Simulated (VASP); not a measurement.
Relaxed, unreconstructed slabs of SnTe (rock salt). All values below come from PBEsol GGA, VASP's PBE PAW potentials (set 64) (plane waves; VASP).

Slab and bulk use different k-meshes, so the surface energy is good to a few per cent at best.

### Question
Order the faces (100) [8 atoms], (110) [12 atoms] by surface energy, lowest first.

### Answer
(100) [8 atoms] (0.23 J/m²), (110) [12 atoms] (0.29 J/m²)

Runs of the series that failed, ran out of time, didn't relax or are held back are left out, and each face is given by its thickest slab.

The cell is a thin slab with vacuum, built from SnTe (rock salt, which distorts at low temperature).
